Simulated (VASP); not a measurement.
OSZICAR of a VASP run on MoSi$_{2}$ (distorted MoSi2 type):

### OSZICAR
```
       N       E                     dE             d eps       ncg     rms          rms(c)
DAV:   1     0.112855965547E+03    0.11286E+03   -0.10097E+04  6816   0.143E+03
DAV:   2    -0.185410212261E+02   -0.13140E+03   -0.13031E+03  7848   0.361E+02
DAV:   3    -0.239169296146E+02   -0.53759E+01   -0.50833E+01  8656   0.553E+01
DAV:   4    -0.239976495952E+02   -0.80720E-01   -0.80080E-01  7896   0.643E+00
DAV:   5    -0.239998019740E+02   -0.21524E-02   -0.21512E-02  9004   0.689E-01    0.236E+01
DAV:   6    -0.232529024779E+02    0.74690E+00   -0.79881E+00  7900   0.229E+01    0.550E+00
DAV:   7    -0.231488776674E+02    0.10402E+00   -0.10434E+00  7624   0.760E+00    0.497E+00
DAV:   8    -0.231192261139E+02    0.29652E-01   -0.10034E-01  8068   0.331E+00    0.344E-01
DAV:   9    -0.231189278868E+02    0.29823E-03   -0.38421E-03  9028   0.499E-01    0.191E-01
DAV:  10    -0.231188542008E+02    0.73686E-04   -0.72559E-04  8112   0.271E-01    0.553E-02
DAV:  11    -0.231188495197E+02    0.46811E-05   -0.68696E-05  8200   0.736E-02    0.118E-02
DAV:  12    -0.231188486153E+02    0.90445E-06   -0.48604E-06  8220   0.164E-02
   1 F= -.23118849E+02 E0= -.23118922E+02  d E =0.219677E-03
```

Problem. Which electronic solver shows in the log?

Solution. It is blocked Davidson (ALGO = Normal, or the opening steps of other solvers). The INCAR had ALGO = Normal.

Problem. Can the final energy be trusted as converged?

Solution. Only as far as the self-consistency loop goes, which finished and met its threshold. With 12 bands the highest band is occupied at some k-points, so the energy can't be trusted as converged in the number of bands. It stopped with EDIFF = 1E-6, NELM = 100 (PBE GGA, plane waves, VASP's PBE PAW potentials (set 64)).

The compound is MoSi2 in a distorted MoSi2 type structure: the tetragonal cell is strained to an orthorhombic one and the atoms are displaced (space group Imm2). Neither cell nor atoms were relaxed. The run is one of a series of settings (NBANDS = 12 against the base run), some of them coarse on purpose. VASP warned that the highest band is occupied, so more bands are needed.
